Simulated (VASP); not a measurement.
Input of a VASP 6.6.1 run:

File INCAR:

```
PREC = Accurate
ENCUT = 520
EDIFF = 1E-7
ISMEAR = 0
SIGMA = 0.05
LREAL = False
LASPH = True
NELM = 150
ALGO = Normal
ISIF = 2
LWAVE = False
LCHARG = True
ISPIN = 2
MAGMOM = 7 0
LORBIT = 11
LMAXMIX = 6
GGA = PE
LELF = True
LVHAR = True
NBANDS = 22
```

File KPOINTS:

```
Automatic mesh
0
Gamma
  6 6 6
```

The input POSCAR:

```
CmAs
1.0
    3.6794485134      0.0000000000      0.0000000000
    0.0000000000      3.6794485134      0.0000000000
    0.0000000000      0.0000000000      3.6794485134
Cm As
1 1
Direct
    0.0000000000      0.0000000000      0.0000000000
    0.5000000000      0.5000000000      0.5000000000
```

Potentials or basis: VASP PAW PBE potentials, release 64 (Cm, As).

The run is started by

```bash
$ cat potpaw_PBE.64/Cm/POTCAR potpaw_PBE.64/As/POTCAR > POTCAR
$ mpirun -np 1 vasp_std > vasp.out
```

Estimate the net moment.

6.97 μB per cell.

Estimate the site moments.

Cm +6.76; As -0.12 μB.

Caveat: the magnetic or orbital state may not be the lowest. The state reached can hang on the start; a lower one may exist.

Time and hardware: the PBE single point behind this (2 atoms in its input) needed 40 s on one MPI rank of Intel Xeon 6975P-C (Granite Rapids). The host was shared with other jobs.
